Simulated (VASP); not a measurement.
All values below come from PBE GGA, VASP's PBE PAW potentials (set 64) (plane waves; VASP).

Input for VASP

**KPOINTS**
```
Automatic mesh
0
Gamma
  8 8 1
```

### POSCAR
```
Ni3Al(100) slab
1
    3.5669017113     0.0000000000     0.0000000000
    0.0000000000     3.5669017113     0.0000000000
    0.0000000000     0.0000000000    25.6876871143
Ni Al
9 3
Direct
  0.0000000000   0.5000000000   0.3277160546
  0.5000000000   0.0000000000   0.3277160546
  0.5000000000   0.5000000000   0.3942809665
  0.0000000000   0.5000000000   0.4651178756
  0.5000000000   0.0000000000   0.4651178756
  0.5000000000   0.5000000000   0.5348932948
  0.0000000000   0.5000000000   0.6047837718
  0.5000000000   0.0000000000   0.6047837718
  0.5000000000   0.5000000000   0.6725597388
  0.0000000000   0.0000000000   0.3949643566
  0.0000000000   0.0000000000   0.5351923923
  0.0000000000   0.0000000000   0.6728738469
```

**INCAR**
```
SYSTEM=Ni3Al(100) slab
PREC=Normal; ENCUT=400; LREAL=.False.
LASPH=.True.
EDIFF=1E-5; NELM=100; NELMIN=4
ALGO=Normal; LMAXMIX=4
ISMEAR=1; SIGMA=0.1
GGA=PE
MAGMOM=0.5 0.5 0.5 0.5 0.5 0.5 0.5 0.5 0.5 0.0 0.0 0.0
ISPIN=2
IBRION=2; NSW=120; ISIF=2
EDIFFG=-0.03
LWAVE=.True.; LCHARG=.False.; LORBIT=10
DIPOL=0.5 0.5 0.5
LDIPOL=.True.; IDIPOL=3
```

POTCAR, in this order: Ni Al (PBE.64 set). Program: vasp_std.

Q: What will the output report for the number of irreducible k-points (NKPTS), largest plane-wave count, number of space-group operations, FFT grid (NGX, NGY, NGZ)?

A: 
* **number of irreducible k-points (NKPTS)**: 15
* **largest plane-wave count**: 6040
* **number of space-group operations**: 8
* **FFT grid (NGX, NGY, NGZ)**: 18 × 18 × 126

The cell is a thin slab with vacuum, built from Ni3Al (L1_2): (100) face.
